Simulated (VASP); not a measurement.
Data:

```xyz
3
Lattice="1.9565 -3.3887 0.0000 1.9565 3.3887 0.0000 0.0000 0.0000 5.0684" Properties=species:S:1:pos:R:3 pbc="T T T"
Se     0.5001     0.8663     3.3789
Se     2.9126     0.0000     5.0684
Se     0.5001    -0.8663     1.6895
```

Method: LDA (Ceperley-Alder, Perdew-Zunger), VASP's LDA PAW potentials (set 64) (plane waves; VASP). Numerical set-up: 520 eV cut-off, 8×8×5 Γ-centred mesh, Gaussian smearing of 0.050 eV, potentials Se.

**Question.** The ions and cell shape at fixed volume are relaxed. Give the cell that the relaxation ends in.

**Answer.** 
```xyz
3
Lattice="1.9447 -3.3684 0.0000 1.9447 3.3684 0.0000 0.0000 0.0000 5.1296" Properties=species:S:1:pos:R:3 pbc="T T T"
Se     2.4529    -2.4883     3.4197
Se     2.8732     0.0000     0.0000
Se     2.4529     2.4883     1.7099
```
Space group P3_121 (152), at a tolerance of 0.03 Å.

**Question.** How much energy does the relaxation gain?

**Answer.** The energy (σ→0) changes by -3.3 meV/atom, in 3 ionic steps.

```tsv
step	E(σ→0) (eV)	max force (eV/Å)	pressure (GPa)	volume (Å³)
1	-12.4631	0.212	2.44	67.20
2	-12.4702	0.103	1.75	67.20
3	-12.4729	0.008	1.01	67.20
```

The compound is Se in the trig structure. This cell is one point of a volume scan, at 0.97 of the reference volume. Symmetry was kept, so distortions that lower it aren't found.
